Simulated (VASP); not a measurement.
Input for VASP

**POSCAR**
```
CuZn
1
    3.0090000000     0.0000000000     0.0000000000
    0.0000000000     3.0090000000     0.0000000000
    0.0000000000     0.0000000000     3.0090000000
Zn Cu
1 1
Direct
  0.5000000000   0.5000000000   0.5000000000
  0.0000000000   0.0000000000   0.0000000000
```

KPOINTS:
```
Automatic mesh
0
Gamma
2 2 2
0 0 0
```

**INCAR**
```
SYSTEM = CuZn
PREC = Accurate
ENCUT = 400
EDIFF = 1E-6
NELM = 25
ALGO = VeryFast
LREAL = .FALSE.
LASPH = .TRUE.
ISMEAR = 1
SIGMA = 0.1
GGA = PE
LMAXMIX = 4
LWAVE = .FALSE.
LCHARG = .FALSE.
ISIF = 2
HFSCREEN = 0.2
AEXX = 0.25
LHFCALC = .TRUE.
PRECFOCK = Fast
ISYM = 3
```

POTCAR, in this order: Zn Cu (PBE.64 set). Program: vasp_std.

Question: Does this input run properly? What does VASP do?

Answer: There is a fault: a hybrid functional was run with ALGO = VeryFast. Convergence was not reached. Against the sound run, the energy per atom (σ→0) rises by 61.823 eV/atom; the pressure falls by 1580.57 GPa.

**standard output**
```
 POSCAR found type information on POSCAR ZnCu
 POSCAR found :  2 types and       2 ions
 Reading from existing POTCAR
 Reading from existing POTCAR
 LDA part: xc-table for (Slater+PW92), standard interpolation
 POSCAR, INCAR and KPOINTS ok, starting setup
 WAVECAR not read
 entering main loop
       N       E                     dE             d eps       ncg     rms          rms(c)
RMM:   1    -0.688818879615E+03   -0.68882E+03   -0.86352E+03    60   0.198E+03
RMM:   2    -0.772804310852E+03   -0.83985E+02   -0.13281E+03    60   0.346E+02
RMM:   3    -0.769498355871E+03    0.33060E+01   -0.15102E+02    60   0.192E+02
RMM:   4    -0.770413025830E+03   -0.91467E+00   -0.31337E+01    60   0.862E+01
RMM:   5    -0.770162431407E+03    0.25059E+00   -0.11928E+01    60   0.531E+01
RMM:   6    -0.770289284288E+03   -0.12685E+00   -0.78680E+00    60   0.322E+01
RMM:   7    -0.770302528005E+03   -0.13244E-01   -0.69392E+00    60   0.282E+01
RMM:   8    -0.770271630208E+03    0.30898E-01   -0.67581E+00    60   0.257E+01
RMM:   9    -0.770138531069E+03    0.13310E+00   -0.48717E+00   186   0.241E+01
RMM:  10    -0.770261472030E+03   -0.12294E+00   -0.32466E+00   191   0.144E+01
RMM:  11    -0.770305949806E+03   -0.44478E-01   -0.31044E+00   190   0.136E+01
RMM:  12    -0.770229462703E+03    0.76487E-01   -0.31450E+00   203   0.136E+01    0.664E+00
RMM:  13     0.114650389438E+03    0.88488E+03   -0.63996E+01   234   0.132E+02    0.170E+01
RMM:  14     0.111678140110E+03   -0.29722E+01   -0.67849E+01   226   0.149E+02    0.116E+01
RMM:  15     0.118559438101E+03    0.68813E+01   -0.53191E+01   218   0.107E+02    0.105E+01
RMM:  16     0.114211055153E+03   -0.43484E+01   -0.31438E+01   217   0.908E+01    0.938E+00
RMM:  17     0.118309288369E+03    0.40982E+01   -0.33387E+01   212   0.889E+01    0.887E+00
RMM:  18     0.115229046847E+03   -0.30802E+01   -0.23541E+01   211   0.789E+01    0.835E+00
RMM:  19     0.118328091175E+03    0.30990E+01   -0.26214E+01   205   0.781E+01    0.828E+00
RMM:  20     0.115383169693E+03   -0.29449E+01   -0.21640E+01   208   0.745E+01    0.817E+00
RMM:  21     0.118384923129E+03    0.30018E+01   -0.24846E+01   212   0.761E+01    0.808E+00
RMM:  22     0.115467665222E+03   -0.29173E+01   -0.20678E+01   208   0.726E+01    0.804E+00
RMM:  23     0.118390399960E+03    0.29227E+01   -0.24162E+01   210   0.748E+01    0.802E+00
RMM:  24     0.115490935842E+03   -0.28995E+01   -0.20303E+01   207   0.717E+01    0.800E+00
RMM:  25     0.118401714794E+03    0.29108E+01   -0.23870E+01   208   0.745E+01

 -----------------------------------------------------------------------------
|                                                                             |
|           W    W    AA    RRRRR   N    N  II  N    N   GGGG   !!!           |
|           W    W   A  A   R    R  NN   N  II  NN   N  G    G  !!!           |
|           W    W  A    A  R    R  N N  N  II  N N  N  G       !!!           |
|           W WW W  AAAAAA  RRRRR   N  N N  II  N  N N  G  GGG   !            |
|           WW  WW  A    A  R   R   N   NN  II  N   NN  G    G                |
|           W    W  A    A  R    R  N    N  II  N    N   GGGG   !!!           |
|                                                                             |
|     The electronic self-consistency was not achieved in the given           |
|     number of steps (NELM). The forces and other quantities evaluated       |
|     might not be reliable so examine the results carefully. If you find     |
|     spurious results, we suggest increasing NELM, if you were close to      |
|     convergence or switching to a different ALGO or adjusting the           |
|     density mixing parameters otherwise.                                    |
|                                                                             |
 -----------------------------------------------------------------------------

   1 F= 0.11840171E+03 E0= 0.11840475E+03  d E =-.910584E-02
```

**OUTCAR**
```
------------------------ aborting loop EDIFF was not reached (unconverged)  ----------------------------
  FORCE on cell =-STRESS in cart. coord.  units (eV):
  Direction    XX          YY          ZZ          XY          YZ          ZX
  --------------------------------------------------------------------------------------
  Total     -270.7404003   -270.7404003   -270.7404003     -0.0000000      0.0000000      0.0000000
  in kB   -15921.9804340 -15921.9804340 -15921.9804340     -0.0000000      0.0000000      0.0000000
  external PRESSURE =  -15921.9804340 kB  Pullay stress =       0.0000000 kB
  volume of cell :       27.24
      direct lattice vectors                 reciprocal lattice vectors
     3.009000000  0.000000000  0.000000000     0.332336324  0.000000000  0.000000000
     0.000000000  3.009000000  0.000000000     0.000000000  0.332336324  0.000000000
     0.000000000  0.000000000  3.009000000     0.000000000  0.000000000  0.332336324
 POSITION                                       TOTAL-FORCE (eV/Angst)
 -----------------------------------------------------------------------------------
      1.50450      1.50450      1.50450         0.000000      0.000000      0.000000
      0.00000      0.00000      0.00000         0.000000      0.000000      0.000000
 -----------------------------------------------------------------------------------
    total drift:                                0.028142      0.059194      0.070543
  FREE ENERGIE OF THE ION-ELECTRON SYSTEM (eV)
  ---------------------------------------------------
  free  energy   TOTEN  =       118.4017147935 eV

  energy  without entropy=      118.4108206289  energy(sigma->0) =      118.40475007

  exchange ACFDT corr.  =        -0.12380913  see jH, gK, PRB 81, 115126
```
(Selected blocks of OUTCAR.)

To mend it, set ALGO = Normal and NELM = 100; the mended run takes 71 electronic steps, so 25 would not be enough.

The mended run (HSE06 screened hybrid, plane waves, VASP's PBE PAW potentials (set 64)) converges, and its OSZICAR ends with
```
   1 F= -.52436391E+01 E0= -.52405343E+01  d E =-.931468E-02
```

The compound is CuZn in the CsCl type structure. The cell was not relaxed at this level, and the 2 2 2 mesh is too coarse for a converged energy of a metal. The electron count is odd and the run is not spin-polarised, which forces a metal.
